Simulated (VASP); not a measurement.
Level of theory: PBE GGA, VASP's PBE PAW potentials (set 64) (plane waves; VASP).

Input for VASP

### INCAR
```
LCHARG = F
PREC = Accurate
IBRION = 2   # conjugate gradients
SIGMA = 0.05
SYSTEM = SrO
EDIFF = 1E-6
ISMEAR = 0   # Gaussian
NELM = 100
GGA = PE   # PBE
LMAXMIX = 4   # l cut-off of mixed one-centre charges
LASPH = T
NSW = 40   # most ionic steps
ALGO = Normal
LREAL = F   # projection in real space or not
ISIF = 3   # ions, shape and volume
LWAVE = F
ENCUT = 620
EDIFFG = -0.02
PSTRESS = 450
```

File KPOINTS:
```
Automatic mesh
0
Gamma
9 9 9
0 0 0
```

File POSCAR:
```
SrO
1
    0.0000000000     2.4204801978     2.4204801978
    2.4204801978     0.0000000000     2.4204801978
    2.4204801978     2.4204801978     0.0000000000
Sr O
1 1
Direct
  0.0000000000   0.0000000000   0.0000000000
  0.5000000000   0.5000000000   0.5000000000
```

POTCAR, in this order: Sr_sv O (PBE.64 set). Program: vasp_std.

Energy and stress use the plane-wave basis of the starting cell.

Task: Estimate the energy per atom (σ→0), volume per atom.

Result: 
```yaml
energy per atom (σ→0): -5.558 eV/atom
volume_per_atom: 13.30 Å³/atom
```

OSZICAR:
```
...
DAV:   1    -0.111163209283E+02    0.18018E-01   -0.14381E-02  1144   0.118E+00    0.335E-01
DAV:   2    -0.111157845842E+02    0.53634E-03   -0.16101E-03   932   0.354E-01    0.924E-02
DAV:   3    -0.111156858463E+02    0.98738E-04   -0.29080E-04  1452   0.167E-01    0.100E-01
DAV:   4    -0.111156812793E+02    0.45670E-05   -0.61888E-05  1368   0.615E-02    0.649E-02
DAV:   5    -0.111156937387E+02   -0.12459E-04   -0.11387E-05  1292   0.237E-02    0.142E-02
DAV:   6    -0.111156966338E+02   -0.28951E-05   -0.29872E-06  1088   0.129E-02    0.291E-03
DAV:   7    -0.111156965685E+02    0.65367E-07   -0.16050E-07   420   0.320E-03
   4 F= -.36432231E+01 E0= -.36432231E+01  d E =-.870052E-01
```

The compound is SrO in the rock salt structure. This run relaxes it under an external pressure of 45 GPa. Symmetry was kept, so distortions that lower it aren't found.
